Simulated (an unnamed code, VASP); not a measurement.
# Ta in two plane-wave programs, part 3 of 3

Wanted: the spread between two codes on one cell, functional and k mesh. The cell is taken from a series of runs on this material, whose earlier steps may have relaxed, scaled, displaced or heated it; both programs get it as it stands.

VASP 6.6.1 and the unnamed code.

So far: Set-up; VASP: zone-centre phonons, PBE.

## 3. The unnamed code: zone-centre phonons, PBE

Level of this step: the unnamed code beside VASP: Kohn-Sham DFT, plane waves, PBE (unnamed code).

The unnamed code runs on its default PAW (the set named soft_2) files.

The same cell, functional, mesh and smearing now go to the unnamed code, which takes its cutoff from its data sets.

File input.yaml:

```yaml
crystal:
  lattice:
    - [1.642249864, 2.3137652959, 0.0]
    - [-1.642249864, 2.3137652959, 0.0]
    - [0.0, 0.0, 42.4675810856]
  atoms:
    - { symbol: Ta, position: [0.0, 0.0, 0.1536162062] }
    - { symbol: Ta, position: [0.5, 0.5, 0.2072277466] }
    - { symbol: Ta, position: [0.0, 0.0, 0.2629512846] }
    - { symbol: Ta, position: [0.5, 0.5, 0.3186748226] }
    - { symbol: Ta, position: [0.0, 0.0, 0.372286363] }
  periodic: [true, true, false]
kpoints:
  mp_grid: { grid: [16, 16, 1] }
hamiltonian:
  xc: pbe
scf:
  occupations: { method: methfessel_paxton, width: 0.2 }
output:
  eigenvalues: true
phonons:
  method: dfpt
  qmesh: [2, 2, 1]
  temperatures: { t_max: 1000, t_step: 50 }
  qpath:
    path: [[0.0, 0.0, 0.0], [0.5, 0.5, 0.0], [0.62405531, 0.37594469, 0.0]]
    npoints: 10
  response_accuracy: low
```

Run with:

```
$ dft run input.yaml --threads 8 --pin off --max-ram 14336MiB --backend cpu --events-out ev --progress --plain --runs-dir out
```

Numbers of over 12 decimals in the logs are rounded to 6 here.

The log of the run:

```text
Warning: crystal.symmetry: narrowed to the stabiliser of the run's FFT grids — unitary ops 8 → 4. A phonons.method: dfpt run fills in the rows of the dynamical matrix that it does not solve by its symmetry operations, which is exact only for operations that map its FFT grids onto themselves: filled in by any other, the frequencies could depend on the order in which like atoms are typed, or, by more than the grids' own error, on where the crystal sits among the grids' points. Excluded: 4 operations. The run can therefore solve more perturbations, solve them on more k-points, or both, and cost more. [rest of the remark cut]
Engine: dft, aarch64-unknown-linux-gnu
Pseudopotentials: kind: paw
Pseudopotential: Ta, paw, valence charge 13, recommended cutoff 420 eV (normal), Ta.paw
Functional definition: PBE
  parameter kappa = 0.804
  parameter beta = 0.066725
  exchange = pbe_x(kappa = kappa, mu = beta*pi^2/3)
  correlation = pbe_c(beta = beta)
Crystal: 5 atoms, lattice volume = 322.735 Å³
Basis set: ecut = 420 eV, 6335 PW (Γ), exchange–correlation on 40×40×576 points (8 copies of the dense FFT grid, shifted against one another)
Bands: 39, of which v1, the nominal top of the filled ones, is band 33 counted from 1 (32 counted from 0)
Symmetry: 8 space group operations
k-points: 73 of 256 (irreducible under 4 space group operations)
Non-local potential: Ta, projectors of the file, l = 0: 3, l = 1: 2, l = 2: 2, l = 3: 1
PAW form: soft (Blöchl's): semilocal exchange-correlation on the pseudo side does not see the compensation charge
PAW one-centre angular grid: Ta, 590 points (default); XC on 64 Gauss nodes
Initial density: superposition of atomic densities (neutral atoms: chi_scale 0, normalization atom), corrected by the library's trained network
Initial wavefunctions: pseudopotential atomic-orbital guess
Functional: x = pbe(κ = 0.804, μ = 0.219515), c = pbe(β = 0.066725)
SCF iter   1: F=—  HF=-49659.061786 eV  |F-HF|=—  |Δ(HF+E_count)|=         —  Δρ=6.61e-3  dr2=4.67e0  ethr=1.77e-3  ⟨swp⟩=12.8  Hψ=19719  notcnv=0
preconditioner: auto → LDOS  [metal: Δε(μ)=0.006 eV  Ē_g=3.854 eV  σ=0.200 eV  W_gap=0.03  n_scr=28 (ndim 8)  ℏωp=10.3 eV  f_vac=0.673  D(μ)=7.13/eV (n_scr^D=26)  β→1.0]
SCF iter   2: F=—  HF=-49658.967269 eV  |F-HF|=—  |Δ(HF+E_count)|=   9.45e-2  S|Δr|=    0.00e0  Δρ=1.64e-3  dr2=4.78e-2  ethr=1.77e-3  ⟨swp⟩=2.2  Hψ=3597  notcnv=0  defer=2
SCF iter   3: F=—  HF=-49658.966699 eV  |F-HF|=—  |Δ(HF+E_count)|=   5.69e-4  S|Δr|=    0.00e0  Δρ=4.34e-4  dr2=4.99e-3  ethr=7.36e-5  ⟨swp⟩=3.0  Hψ=4690  notcnv=0  defer=2
SCF iter   4: F=—  HF=-49658.966816 eV  |F-HF|=—  |Δ(HF+E_count)|=   1.17e-4  S|Δr|=    0.00e0  Δρ=9.66e-5  dr2=2.21e-4  ethr=7.68e-6  ⟨swp⟩=3.3  Hψ=4931  notcnv=0  defer=2
SCF iter   5: F=—  HF=-49658.966829 eV  |F-HF|=—  |Δ(HF+E_count)|=   1.22e-5  S|Δr|=    0.00e0  Δρ=3.32e-5  dr2=7.97e-6  ethr=3.40e-7  ⟨swp⟩=4.2  Hψ=6557  notcnv=0  defer=2
SCF iter   6: F=—  HF=-49658.966827 eV  |F-HF|=—  |Δ(HF+E_count)|=   1.40e-6  S|Δr|=    0.00e0  Δρ=9.83e-6  dr2=4.43e-7  ethr=1.23e-8  ⟨swp⟩=4.1  Hψ=7560  notcnv=0  defer=2
SCF iter   7: F=—  HF=-49658.967052 eV  |F-HF|=—  |Δ(HF+E_count)|=   2.25e-4  S|Δr|=    0.00e0  Δρ=3.64e-6  dr2=7.27e-8  ethr=6.81e-10  ⟨swp⟩=3.7  Hψ=6909  notcnv=0  defer=1
SCF iter   8: F=—  HF=-49658.967052 eV  |F-HF|=—  |Δ(HF+E_count)|=   7.18e-8  S|Δr|=    0.00e0  Δρ=9.11e-7  dr2=6.83e-9  ethr=1.12e-10  ⟨swp⟩=3.7  Hψ=6255  notcnv=0  defer=1
SCF iter   9: F=—  HF=-49658.967052 eV  |F-HF|=—  |Δ(HF+E_count)|=   1.68e-8  S|Δr|=    0.00e0  Δρ=2.81e-7  dr2=3.73e-10  ethr=1.05e-11  ⟨swp⟩=3.9  Hψ=6386  notcnv=0  defer=1
SCF iter  10: F=—  HF=-49658.967052 eV  |F-HF|=—  |Δ(HF+E_count)|=  9.90e-10  S|Δr|=    0.00e0  Δρ=8.10e-8  dr2=6.72e-11  ethr=1.00e-12  ⟨swp⟩=3.5  Hψ=6120  notcnv=0  defer=1
SCF iter  11: F=—  HF=-49658.967052 eV  |F-HF|=—  |Δ(HF+E_count)|=  6.77e-10  S|Δr|=    0.00e0  Δρ=2.10e-8  dr2=1.03e-11  ethr=1.00e-12  ⟨swp⟩=1.8  Hψ=3209  notcnv=0  defer=1
SCF iter  12: F=-49658.967052 eV  HF=-49658.967052 eV  |F-HF|=3.78e-10  |Δ(HF+E_count)|=   1.46e-9  S|Δr|=    0.00e0  Δρ=6.81e-9  dr2=3.49e-13  ethr=1.00e-12  ⟨swp⟩=22.3  Hψ=23453  notcnv=0
SCF 1 converged in 12 iterations: F = -49658.967052 eV  dr2 = 3.49e-13
  greatest PAW one-centre occupation: 1.000 electrons in one spin orbital (limit 2), on the Ta atom at site 4 (counted from 0), in its partial waves of l = 0
phonons: the bands overlap, so this run is a metal and interpolates without the dipole-dipole term. If the crystal is really an insulator or semiconductor, its LO-TO splitting is missing
NSCF: frozen V_eff on 73 k-points
WARN: eigensolver did not converge (k=0): 1 band(s) unlocked after 3 eigensolves, warm-restarted (20 sweeps on the last) at ethr=1.67e-12 eV (storage-precision floor; scheduled 1.00e-12 eV) (lowest unlocked band 38, counted from 0; max residual 4.54e-5 eV among the unlocked bands, 4.54e-5 eV over every band; other slots of this pass that fall short are told together in one closing line; warning suppressed until the next SCF loop or pass starts)
WARN: eigensolver did not converge in 10 slots of this pass, the one above among them; of largest residual over every band (k=2): 1 band(s) unlocked (lowest unlocked band 38, counted from 0; max residual 2.68e-3 eV among the unlocked bands, 2.68e-3 eV over every band); of lowest unlocked band (k=0): band 38
NSCF: frozen V_eff on 73 k-points
DFPT response loops at q = (0, 0, 0) (fractional): preconditioner auto → none (partly filled bands, converged f_vac=0.673); β = 0.50; Broyden in place of MSR1
NSCF: frozen V_eff on 260 k-points
DFPT response loops at q = (0, -0.5, 0) (fractional): mixed as the last ones told, above
NSCF: frozen V_eff on 146 k-points
DFPT response loops at q = (-0.5, -0.5, 0) (fractional): mixed as the last ones told, above
SCF converged after 12 iterations
Stability not checked: this state was not tested for a lower state beside it, because cold or Methfessel-Paxton smearing, or corrected tetrahedra, fill the levels in a way that the test cannot read (fill_not_monotonic; see scf.lower_state_search)
Free energy (F): -49658.967052 eV
Harris-Foulkes:  -49658.967052 eV  (|F-HF|=3.78e-10)
Internal energy: -49658.962958 eV  (E = F + TS)
E sigma→0 (E₀):  -49658.966029 eV
Entropy (-TS):   -0.004094 eV (-0.819 meV/atom)
Fermi energy:    -4.781451 eV
--- Per-component energies (eV) ---
  E_band       = -2044.012156
  E_kinetic    = 1827.061251
  E_local      = -343709.386230  (includes V_loc(G=0)·N_el)
  E_nonlocal   = 75.402316
  E_hartree    = 170672.227486
  E_xc         = -1089.813030
  E_vxc        = -1016.914878  (∫ρ·V_xc dr)
  E_paw        = -41983.133311  (= ΣΔE_a)
  E_vpaw       = -564.630144  (= ΣTr[D̂ρ^β])
  E_aug_tail   = 0.000747  (compensation charges beyond the density's cutoff)
  E_ewald      = 164548.677813
  E_smearing   = -0.004094  (= −TS)
  E_closure    = 0.000000  (closes the sum)
  Σ components = -49658.967052   (vs F -49658.967052, Δ=0.00e0)
--- Band table (eV; the first three rows and the last of 73) ---
  k-point 0: bands = [... 29 lower, -5.2033, -4.8496, -4.5169, -4.3860, -4.3607, -4.0574, -3.6859, -3.5072, ... 2 higher]
  k-point 1: bands = [... 29 lower, -5.2385, -4.8444, -4.5794, -4.4727, -4.3385, -4.1051, -3.7187, -3.6414, ... 2 higher]
  k-point 2: bands = [... 29 lower, -5.3589, -4.9237, -4.7211, -4.6578, -4.5131, -4.1454, -3.8979, -3.5792, ... 2 higher]
  k-point 72: bands = [... 29 lower, -5.2354, -4.8806, -3.5597, -2.9387, -2.9252, -2.5305, -2.2836, -1.6591, ... 2 higher]
--- Phonons (Γ-DFPT): 15 representative perturbations + reference (Σ response iterations 61) ---
  ASR residual: 1.112e-3 → 0.000e0 eV/Å²; symmetrization residual: 7.514e-4 eV/Å²
  The last average, over the group as it would stand without the narrowing to the FFT grids, took up to 1.195e-4 eV/Å² of the zone centre's force constants
  ASR residual per site (eV/Å²): 6.73e-4 1.11e-3 5.35e-4 1.11e-3 8.36e-4
  Γ frequencies (cm⁻¹): 0.00 0.00 0.00 23.54 33.30 56.54 58.54 71.02 84.83 92.03 109.27 109.90 136.29 138.98 144.73
--- Phonons (arbitrary-q DFPT): 3 irreducible q on the 2×2×1 mesh ---
  q = [0.0000, 0.0000, 0.0000] (star 1, of the zone-centre solve; hermiticity 1.71e-4, symmetrization 7.30e-14, taken by the last average 1.36e-5): -0.00 0.00 0.00 23.54 33.30 56.54 58.54 71.02 84.83 92.03 109.27 109.90 136.29 138.98 144.73
  q = [0.0000, -0.5000, 0.0000] (star 2, 15 solved perturbations on 130 of 256 k-point pairs; hermiticity 3.86e-5, symmetrization 4.15e-7, taken by the last average 7.12e-6): 65.60 74.25 82.76 91.05 96.17 96.91 111.85 119.34 127.10 135.89 135.92 137.54 155.24 173.40 174.30
  q = [-0.5000, -0.5000, 0.0000] (star 1, 15 solved perturbations on 73 of 256 k-point pairs; hermiticity 2.96e-5, symmetrization 2.33e-7, taken by the last average 8.47e-6): 85.08 97.00 103.34 105.14 106.22 143.21 144.46 144.93 151.34 152.29 159.16 168.79 170.19 173.58 182.25
  sum rule: each row above includes the acoustic sum rule's correction from the zone centre's row sums; it moved no ω² by more than (1.29 cm⁻¹)²
  mesh force constants: q→R imaginary residual 5.57e-18; ASR residual 1.112e-3 → 0.000e0 eV/Å²; symmetrization residual 4.441e-16 eV/Å²
  interpolated dispersion: 21 rows × 15 modes
  density of states and harmonic sums: on the 24×24×1 q-mesh, interpolated from the force constants of a 2×2×1 supercell (no non-analytic term)
  largest difference from the sums on the solved wave vectors: F 1.27e-1 eV, S 1.91e-4 and C_V 6.42e-5 eV/K
  zero-point energy: 0.107339 eV/cell   skipped modes (ω ≤ 0): 3   left out of the sums: 3.47e-4 of the cell's modes: C_V's classical limit lies that fraction below 3 k_B per atom; for a crystal, a wire or a layer, F and S can be off by more, and a phonons.interpolated_qmesh denser along its periods is the remedy for the sampling
```

Run time: 21 min. Hardware: 8 threads of Arm Neoverse N1, shared host; peak memory 4.1 GiB.

## 4. Comparison

Known differences besides the potentials themselves: the unnamed code cuts the interaction across the vacuum, VASP repeats the sheet without a dipole correction; VASP's run holds the zone centre alone; the data sets hold 65 valence electrons in the unnamed code (on its default PAW (the set named soft_2) files) and 55 in VASP; the cutoff is 420 eV in the unnamed code and 500 eV in VASP. Total energies have different zeros and are not compared.

Both answers:

| quantity | unnamed code | VASP | difference |
| --- | --- | --- | --- |
| optical mode 1 (cm⁻¹) | 23.5 | 25.0 | -1.5 |
| optical mode 2 (cm⁻¹) | 33.3 | 34.0 | -0.7 |
| optical mode 3 (cm⁻¹) | 56.5 | 56.8 | -0.45 % |
| optical mode 4 (cm⁻¹) | 58.5 | 58.9 | -0.65 % |
| optical mode 5 (cm⁻¹) | 71.0 | 71.3 | -0.41 % |
| optical mode 6 (cm⁻¹) | 84.8 | 85.0 | -0.18 % |
| optical mode 7 (cm⁻¹) | 92.0 | 92.1 | -0.09 % |
| optical mode 8 (cm⁻¹) | 109.3 | 110.0 | -0.69 % |
| optical mode 9 (cm⁻¹) | 109.9 | 110.3 | -0.35 % |
| optical mode 10 (cm⁻¹) | 136.3 | 136.8 | -0.35 % |
| optical mode 11 (cm⁻¹) | 139.0 | 139.0 | -0.04 % |
| optical mode 12 (cm⁻¹) | 144.7 | 147.5 | -1.90 % |

Modes are paired by rising frequency, not by their patterns, so a pair may set unlike modes beside each other; they are those without the splitting of longitudinal modes. Where the cell holds vacuum, a pressure given here is an average over it and none of the material.

## 5. Results

- r.m.s. difference of the optical zone-centre modes, each program's sorted by frequency (zone-centre phonons, PBE): 1.00 cm⁻¹
- difference in optical mode 12 (zone-centre phonons, PBE): -1.9 %

In words: The r.m.s. difference of the optical zone-centre modes, each program's sorted by frequency is 1.00 cm⁻¹ (zone-centre phonons, PBE). The data sets hold unlike numbers of valence electrons (65 in the unnamed code and 55 in VASP), so part of the differences may come from the potentials. Among the rows given in per cent, the largest difference of the zone-centre phonons, PBE pair is in optical mode 12, -1.9 %. How closely two codes agree says nothing of how well the functional describes the real material.

[Lines on the potential files, build, host, timing and source positions are cut from VASP's logs without a mark.]

[Logs are printed without paths, hosts, clocks, repeated set-up lines and the standing remarks that a program may print on its own settings, such as how far it seeks lower states.]

[Hosts, paths, dates, database ids (printed as entryN), source tags and the programs' standing remarks are cut or masked in the printed files.]

[VASP runs that did not converge can be left out without a line of their own.]
